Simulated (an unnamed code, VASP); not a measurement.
# SnF2 (1T-SnF2, 2 layers, AB): VASP beside the unnamed code

Aim: how closely do two programs agree when they are given the same cell, functional and k mesh? Of the first pair: The structure shown is the start of the unnamed-code relaxation below; VASP solves that cell, so the two are compared at the walk's first step.

Main program and level: unnamed code; plane waves, with VASP 6.6.1 beside it; PBE with D3(BJ).

**1. Set-up**

The cell holds 6 atoms: 4 F and 2 Sn. Its edges and angles: a = 2.659 Å, b = 2.659 Å, c = 45.450 Å, α = 90.0°, β = 90.0°, γ = 120.0°. Vacuum lies along c.

**2. The unnamed code: relaxation, PBE with D3(BJ)**

The unnamed code runs on its default PAW (the set named soft_2) files.

The two programs are compared at the cell with which this relaxation starts, whose forces are those of its first step.

File input.yaml:

```yaml
crystal:
  lattice:
    - [2.658653, 0.0, 0.0]
    - [-1.3293265, 2.3024610378, 0.0]
    - [0.0, 0.0, 45.4499274574]
  atoms:
    - { symbol: F, position: [0.6666666667, 0.3333333333, 0.420242695] }
    - { symbol: Sn, position: [0.0, 0.0, 0.4452698386] }
    - { symbol: F, position: [0.3333333333, 0.6666666667, 0.4702969823] }
    - { symbol: F, position: [0.0, 0.0, 0.5297030177] }
    - { symbol: Sn, position: [0.3333333333, 0.6666666667, 0.5547301614] }
    - { symbol: F, position: [0.6666666667, 0.3333333333, 0.579757305] }
  periodic: [true, true, false]
kpoints:
  mp_grid: { grid: [12, 12, 1] }
hamiltonian:
  xc: pbe
  dispersion: d3bj
scf:
  occupations: { method: fermi_dirac, width: 0.05 }
  convergence: { dr2_threshold: 1.0e-09 }
relax:
  f_tol: 0.015
  max_steps: 90
  cell: {}
output:
  write_potential: true
  write_density: true
  volumetric_format: npy
```

Started as:

```bash
dft run input.yaml --threads 2 --pin off --max-ram 3072MiB --backend cpu --events-out ev --progress --plain --runs-dir out
```

Numbers of over 12 decimals in the logs are rounded to 6 here.

Output:

```text
Warning: relax.cell: scf.convergence.dr2_threshold = 1e-9 eV is looser than the 2.01640007322e-10 eV advised for a relaxation that steers and ends on the stress (1e-10 eV for each atom of the cell: 6, times the square of relax.cell.stress_2d_tol = 0.05 N/m over 17.2 Å (the atoms' height at the walk's start and 5 Å past either face), 2.899e-2 GPa, over a crystal's default 0.05). What an SCF threshold leaves in a stress goes as its square root, and in the free energy as the threshold itself, and one threshold admits the most on a small cell: [figures from the program's tests cut] Set scf.convergence.dr2_threshold to 2.01640007322e-10 eV or tighter. [rest of the remark cut]
Engine: dft, aarch64-unknown-linux-gnu
Pseudopotentials: kind: paw
Pseudopotential: F, paw, valence charge 7, recommended cutoff 420 eV (normal), F.paw
Pseudopotential: Sn, paw, valence charge 14, recommended cutoff 420 eV (normal), Sn.paw
Functional definition: PBE
  parameter kappa = 0.804
  parameter beta = 0.066725
  exchange = pbe_x(kappa = kappa, mu = beta*pi^2/3)
  correlation = pbe_c(beta = beta)
Crystal: 6 atoms, lattice volume = 278.219 Å³
Basis set: ecut = 420 eV, 5557 PW (Γ), exchange–correlation on 36×36×640 points (8 copies of the dense FFT grid, shifted against one another)
Bands: 34, of which v1, the nominal top of the filled ones, is band 28 counted from 1 (27 counted from 0)
Symmetry: 12 space group operations
Space group: P-3m1 (ITA 164), of the structure as read, at distance tolerance 6.5e-5 Å
k-points: 19 of 144
Non-local potential: F, projectors of the file, l = 0: 2, l = 1: 2, l = 2: 1
Non-local potential: Sn, projectors of the file, l = 0: 2, l = 1: 2, l = 2: 2, l = 3: 2
PAW form: soft (Blöchl's): semilocal exchange-correlation on the pseudo side does not see the compensation charge
PAW one-centre angular grid: F, 110 points (default); XC on 64 Gauss nodes
PAW one-centre angular grid: Sn, 590 points (default); XC on 64 Gauss nodes
Initial density: superposition of atomic densities (neutral atoms: chi_scale 0, normalization atom), corrected by the library's trained network
Initial wavefunctions: pseudopotential atomic-orbital guess
Functional: x = pbe(κ = 0.804, μ = 0.219515), c = pbe(β = 0.066725)
SCF iter   1: F=—  HF=-15260.777297 eV  |F-HF|=—  |Δ(HF+E_count)|=         —  Δρ=1.07e-2  dr2=1.43e0  ethr=1.77e-3  ⟨swp⟩=16.4  Hψ=13956  notcnv=0  defer=11
automatic band count: the SCF goes on with 40 bands, as 34 were too few: the levels above may hold too much charge
preconditioner: auto → LDOS  [metal: Δε(μ)=0.055 eV  Ē_g=22.832 eV  σ=0.050 eV  W_gap=0.27  n_scr=30 (ndim 8)  ℏωp=16.7 eV  f_vac=0.779  D(μ)=2.13/eV (n_scr^D=16)  β→1.0]
SCF iter   2: F=—  HF=-15260.685852 eV  |F-HF|=—  |Δ(HF+E_count)|=   9.14e-2  Δρ=5.38e-3  dr2=7.27e-1  ethr=1.77e-3  ⟨swp⟩=5.5  Hψ=1917  notcnv=0  defer=72
SCF iter   3: F=—  HF=-15260.669982 eV  |F-HF|=—  |Δ(HF+E_count)|=   1.59e-2  Δρ=1.41e-3  dr2=2.51e-1  ethr=1.30e-3  ⟨swp⟩=4.0  Hψ=1334  notcnv=0  defer=72
SCF iter   4: F=—  HF=-15260.663251 eV  |F-HF|=—  |Δ(HF+E_count)|=   6.73e-3  Δρ=6.73e-4  dr2=8.03e-3  ethr=4.49e-4  ⟨swp⟩=4.4  Hψ=1231  notcnv=0  defer=74
SCF iter   5: F=—  HF=-15260.663486 eV  |F-HF|=—  |Δ(HF+E_count)|=   2.35e-4  Δρ=5.41e-4  dr2=1.93e-3  ethr=1.43e-5  ⟨swp⟩=5.6  Hψ=2221  notcnv=0  defer=72
SCF iter   6: F=—  HF=-15260.663193 eV  |F-HF|=—  |Δ(HF+E_count)|=   2.94e-4  Δρ=2.52e-4  dr2=1.62e-3  ethr=3.45e-6  ⟨swp⟩=5.1  Hψ=1932  notcnv=0  defer=77
SCF iter   7: F=—  HF=-15260.662984 eV  |F-HF|=—  |Δ(HF+E_count)|=   2.08e-4  Δρ=1.40e-4  dr2=9.38e-4  ethr=2.89e-6  ⟨swp⟩=2.7  Hψ=1049  notcnv=0  defer=77
SCF iter   8: F=—  HF=-15260.662762 eV  |F-HF|=—  |Δ(HF+E_count)|=   2.23e-4  Δρ=6.79e-5  dr2=4.19e-4  ethr=1.67e-6  ⟨swp⟩=3.5  Hψ=1004  notcnv=0  defer=77
SCF iter   9: F=—  HF=-15260.662560 eV  |F-HF|=—  |Δ(HF+E_count)|=   2.02e-4  Δρ=3.62e-5  dr2=1.52e-4  ethr=7.48e-7  ⟨swp⟩=3.4  Hψ=1098  notcnv=0  defer=81
SCF iter  10: F=—  HF=-15260.662459 eV  |F-HF|=—  |Δ(HF+E_count)|=   1.01e-4  Δρ=3.77e-5  dr2=3.82e-5  ethr=2.72e-7  ⟨swp⟩=1.9  Hψ=985  notcnv=0  defer=89
[...]
SCF iter  12: F=—  HF=-15260.662427 eV  |F-HF|=—  |Δ(HF+E_count)|=   6.33e-5  Δρ=4.72e-6  dr2=3.52e-8  ethr=3.35e-9  ⟨swp⟩=3.5  Hψ=1618  notcnv=0  defer=89
[...]
SCF iter   3: F=—  HF=-15284.485307 eV  |F-HF|=—  |Δ(HF+E_count)|=   9.41e-5  Δρ=1.69e-5  dr2=4.75e-7  ethr=3.57e-9  ⟨swp⟩=2.9  Hψ=1258  notcnv=0
SCF iter   4: F=—  HF=-15284.485360 eV  |F-HF|=—  |Δ(HF+E_count)|=   5.26e-5  Δρ=1.50e-6  dr2=7.52e-9  ethr=8.48e-10  ⟨swp⟩=2.5  Hψ=1131  notcnv=0
SCF iter   5: F=—  HF=-15284.485361 eV  |F-HF|=—  |Δ(HF+E_count)|=   1.49e-6  Δρ=7.80e-7  dr2=2.25e-9  ethr=1.79e-12  ⟨swp⟩=21.7  Hψ=6985  notcnv=0
iter 6 met the thresholds in force, and the SCF goes on: an eigenvalue changes by 8.45 meV, over its tolerance of 1.03 meV (output.eigenvalues, Limitations)
SCF iter   6: F=-15284.485362 eV  HF=-15284.485362 eV  |F-HF|=1.46e-7  |Δ(HF+E_count)|=   2.68e-7  Δρ=3.24e-7  dr2=2.75e-10  ethr=1.79e-12  ⟨swp⟩=13.6  Hψ=4799  notcnv=0
iter 7 met the thresholds in force, and the SCF goes on: an eigenvalue changes by 3.94 meV, over its tolerance of 1.02 meV (output.eigenvalues, Limitations)
SCF iter   7: F=-15284.485362 eV  HF=-15284.485362 eV  |F-HF|=2.47e-8  |Δ(HF+E_count)|=   1.21e-7  Δρ=1.16e-7  dr2=3.07e-11  ethr=1.00e-12  ⟨swp⟩=10.0  Hψ=4556  notcnv=0
Mixer restart at iter 7: flushing history
SCF iter   8: F=-15284.485362 eV  HF=-15284.485362 eV  |F-HF|=3.49e-10  |Δ(HF+E_count)|=   2.45e-8  Δρ=1.27e-7  dr2=9.56e-11  ethr=1.00e-12  ⟨swp⟩=8.7  Hψ=4390  notcnv=0
SCF 40 converged in 8 iterations: F = -15284.485362 eV  dr2 = 9.56e-11
relax step  40: F+E_penalty+E_count = -15284.48536179 eV  Δ(F+E_penalty+E_count) = -5.523e-3 eV  max|allowed force component| = 4.483e-3 eV/Å  Δτ_max = 0.0000 Å  P = +0.032 N/m  Ω = 694.115 Å³  fix = [c, alpha, beta]  reactions: c +0.000 N/m  stress off target by 3.24e-2 N/m on what of the cell is left free  SCF on the basis re-selected at this cell (its energy is not comparable with the rows above)  (8 SCF iters)
basis re-selected at this cell: Δ(F+E_penalty+E_count) = -5.523e-3 eV, ΔP = +0.031 N/m vs the last step (what re-selecting the basis moved, of the pressure what is left beyond the Pulay correction that the steps carried, after the strain that the cell walked since its last selection, with what the two solves' SCF thresholds leave and, on support functions, any second-order correction that the steps lacked; it is no m [...]
WARN: The output density's exchange-correlation potential varies sharply where the density is thin. Do not read a vacuum level from v_tot or v_xc, or from such a field of the output density. On a cell that repeats whose density bears no net charge and no dipole along the vacuum's axis use v_es (v_loc + v_h of the components); under efield.dipole_correction with no amplitude use v_es + v_field, which holds any externa [...]
SCF converged after 8 iterations
an eigenvalue changed by more than its tolerance at an iteration that met the thresholds in force, so the SCF went on 2 times, its first undamped step at iteration 7: the last check found none over its tolerance
Free energy (F): -15284.485362 eV
Harris-Foulkes:  -15284.485362 eV  (|F-HF|=3.49e-10)
Internal energy: -15284.485362 eV  (E = F + TS)
E sigma→0 (E₀):  -15284.485362 eV
Fermi energy:    -3.677613 eV
--- Per-component energies (eV) ---
  E_band       = -988.557884
  E_kinetic    = 1193.058471
  E_local      = -181828.805494  (includes V_loc(G=0)·N_el)
  E_nonlocal   = 227.007093
  E_hartree    = 90489.853930
  E_xc         = -1085.878309
  E_vxc        = -601.723308  (∫ρ·V_xc dr)
  E_paw        = -9064.191059  (= ΣΔE_a)
  E_vpaw       = -957.809511  (= ΣTr[D̂ρ^β])
  E_aug_tail   = 0.008154  (compensation charges beyond the density's cutoff)
  E_ewald      = 84785.070127
  E_disp       = -0.608274  (pairwise vdW)
  E_smearing   = -0.000000  (= −TS)
  E_closure    = -0.000000  (closes the sum)
  Σ components = -15284.485362   (vs F -15284.485362, Δ=0.00e0)
--- Forces (eV/Å), atoms counted from 1 ---
  atom   1  F      0.00000000     0.00000000     0.00006260
  atom   2  Sn    -0.00000000    -0.00000000    -0.00077698
  atom   3  F     -0.00000000    -0.00000000     0.00448323
  atom   4  F      0.00000000     0.00000000    -0.00448323
  atom   5  Sn     0.00000000     0.00000000     0.00077698
  atom   6  F     -0.00000000    -0.00000000    -0.00006260
  max |Σ_I F_I| component: 3.70e-17 eV/Å
--- 2D stress c σ (N/m, compression-positive) ---
        0.032365       0.000000      -0.000000
        0.000000       0.032365       0.000000
       -0.000000       0.000000       0.000000
  P = ½ c Tr σ = 0.0324 N/m
--- Band table (eV; the first three rows and the last of 19) ---
  k-point 0: bands = [... 24 lower, -8.5074, -8.4770, -8.3793, -6.9599, -1.6851 (-1.6851°), -1.1321 (-1.1321°), 0.0033 (-0.0225°?), 0.0659 (-0.0021°?), ... 8 higher]
  k-point 1: bands = [... 24 lower, -8.4407, -8.3390, -8.1360, -6.8925, -1.6436 (-1.6436°), -1.1220 (-1.1220°), -0.0977 (-0.0979°), 0.1113 (0.0712°?), ... 8 higher]
  k-point 2: bands = [... 24 lower, -8.3355, -8.2629, -7.5356, -6.6887, -1.5226 (-1.5226°), -1.1220 (-1.1219°), -0.4518 (-0.4518°), 0.2532 (0.2491°?), ... 8 higher]
  k-point 18: bands = [... 24 lower, -8.1642, -7.9942, -5.6654, -5.6654, -0.7795, -0.7484, -0.7484, -0.4486, ... 8 higher]
  ° read free of the cell's end (the report's vacuum.weakly_bound_levels)
  °? not known for the slab's own: over its row's bound_up_to_ev there, or no deeper under its free states than its continued_xc_part_ev in size
--- Relaxed structure (35 steps of the walk, 32 accepted, 5 SCFs on fresh bases) ---
  F+E_penalty+E_count = -15284.48536179 eV   max|allowed force component| = 4.483e-3 eV/Å   (the final SCF, on the basis selected at the relaxed cell)
  cell:  # Å, volume = 694.1150 Å³
    - [4.199367, 0, 0]
    - [-2.099683, 3.636758, 0]
    - [0, 0, 45.4499274574]
  atoms:
    - { symbol: F, position: [0.666667, 0.333333, 0.458428] }
    - { symbol: Sn, position: [5.008373586058794e-17, 1.4309638817266473e-17, 0.464858] }
    - { symbol: F, position: [0.333333, 0.666667, 0.487179] }
    - { symbol: F, position: [-4.316447483686218e-17, -1.2332707096259497e-17, 0.512821] }
    - { symbol: Sn, position: [0.333333, 0.666667, 0.535142] }
    - { symbol: F, position: [0.666667, 0.333333, 0.541572] }
```

Elapsed: 16 min, on 2 threads of Arm Neoverse N1, shared host; peak memory 1 GiB.

Reading the cycles: dr2 is the Hartree energy of the density residual (eV), the measure of convergence; HF is the Harris–Foulkes estimate of the energy, which meets the free energy F at convergence.

**3. VASP: single point, PBE with D3(BJ), start cell, pair 1**

The same cell, functional, mesh and smearing now go to VASP, with its own data sets.

Lines of VASP's logs that name or quote its potential files are left out.

File INCAR:

```
SYSTEM = SnF2
PREC = Accurate
ENCUT = 520
EDIFF = 1E-06
NELM = 120
ISMEAR = -1
SIGMA = 0.05
LREAL = .FALSE.
ALGO = Normal
GGA = PE
IVDW = 12
NBANDS = 34
LORBIT = 11
LWAVE = .FALSE.
LCHARG = .FALSE.
ISIF = 2
LDIPOL = .TRUE.
IDIPOL = 3
DIPOL = 0.5 0.5 0.5
LVHAR = .TRUE.
LASPH = .TRUE.
GGA_COMPAT = .FALSE.
EFERMI = MIDGAP
NELMDL = -8
KPAR = 2
```

File POSCAR:

```
SnF2
1.0
    2.6586530000      0.0000000000      0.0000000000
   -1.3293260000      2.3024610000      0.0000000000
    0.0000000000      0.0000000000     45.4499270000
F Sn
4 2
Direct
    0.6666664159      0.3333333333      0.4202426992
    0.3333332080      0.6666666667      0.4702969930
    0.0000000000      0.0000000000      0.5297030290
    0.6666664159      0.3333333333      0.5797573008
    0.0000000000      0.0000000000      0.4452698461
    0.3333332080      0.6666666667      0.5547301759
```

File KPOINTS:

```
Automatic mesh
0
Gamma
12 12 1
0 0 0
```

Potentials, in the order of the species: F and Sn_d (PBE family, release 64).

Started as:

```bash
mpirun -np 2 vasp_std
```

Output:

```text
[banner, memory and clock lines left out]
running    2 mpi-ranks, on    1 nodes
 distrk:  each k-point on    1 cores,    2 groups
 distr:  one band on    1 cores,    1 groups

 POSCAR found type information on POSCAR F Sn
 POSCAR found :  2 types and       6 ions
 LDA part: xc-table for (Slater+PW92), standard interpolation
 POSCAR, INCAR and KPOINTS ok, starting setup
 FFT: planning ... GRIDC
 FFT: planning ... GRID_SOFT
 FFT: planning ... GRID
 WAVECAR not read
 entering main loop
       N       E                     dE             d eps       ncg     rms          rms(c)
DAV:   1     0.720560319397E+03    0.72056E+03   -0.28659E+04  1484   0.165E+03
DAV:   2     0.101844652175E+03   -0.61872E+03   -0.60815E+03  1652   0.446E+02
DAV:   3    -0.284299934747E+01   -0.10469E+03   -0.10230E+03  1558   0.207E+02
DAV:   4    -0.685502873633E+01   -0.40120E+01   -0.40013E+01  1574   0.464E+01
DAV:   5    -0.696826323919E+01   -0.11323E+00   -0.11298E+00  1630   0.782E+00
DAV:   6    -0.697244600147E+01   -0.41828E-02   -0.41819E-02  1690   0.149E+00
DAV:   7    -0.697265204491E+01   -0.20604E-03   -0.20604E-03  1868   0.281E-01
DAV:   8    -0.697265557448E+01   -0.35296E-05   -0.35293E-05  1702   0.325E-02    0.161E+01
DAV:   9    -0.346367243735E+01    0.35090E+01   -0.10955E+01  1960   0.383E+01    0.827E+00
DAV:  10    -0.338374472933E+01    0.79928E-01   -0.12808E+00  1534   0.747E+00    0.304E+00
DAV:  11    -0.335657796788E+01    0.27167E-01   -0.11734E-01  2032   0.475E+00    0.914E-01
DAV:  12    -0.335376992642E+01    0.28080E-02   -0.20755E-02  1928   0.178E+00    0.135E-01
DAV:  13    -0.335377626517E+01   -0.63387E-05   -0.19380E-03  2004   0.538E-01    0.576E-02
DAV:  14    -0.335386401804E+01   -0.87753E-04   -0.49881E-04  1944   0.178E-01    0.212E-02
DAV:  15    -0.335386266687E+01    0.13512E-05   -0.10228E-04  1694   0.108E-01    0.157E-02
DAV:  16    -0.335387629390E+01   -0.13627E-04   -0.13714E-05  1538   0.229E-02    0.377E-03
DAV:  17    -0.335388597114E+01   -0.96772E-05   -0.48597E-06  1180   0.208E-02    0.369E-03
DAV:  18    -0.335390097866E+01   -0.15008E-04   -0.51989E-06  1222   0.762E-03    0.249E-03
DAV:  19    -0.335391283734E+01   -0.11859E-04   -0.24500E-06  1026   0.821E-03    0.124E-03
DAV:  20    -0.335391684657E+01   -0.40092E-05   -0.74732E-07  1008   0.475E-03    0.746E-04
DAV:  21    -0.335392135633E+01   -0.45098E-05   -0.14521E-06   966   0.337E-03    0.373E-04
DAV:  22    -0.335392264999E+01   -0.12937E-05   -0.48440E-07  1040   0.195E-03    0.257E-04
DAV:  23    -0.335392358966E+01   -0.93967E-06   -0.28548E-07   926   0.949E-04
   1 F= -.44796052E+01 E0= -.44726022E+01  d E =-.140061E-01
```

[end of part 1 of 2]

[Lines on the potential files, build, host, timing and source positions are cut from VASP's logs without a mark.]

[Logs are printed without paths, hosts, clocks, repeated set-up lines and the standing remarks that a program may print on its own settings, such as how far it seeks lower states.]

[Hosts, paths, dates, database ids (printed as entryN), source tags and the programs' standing remarks are cut or masked in the printed files.]

[VASP runs that did not converge can be left out without a line of their own.]
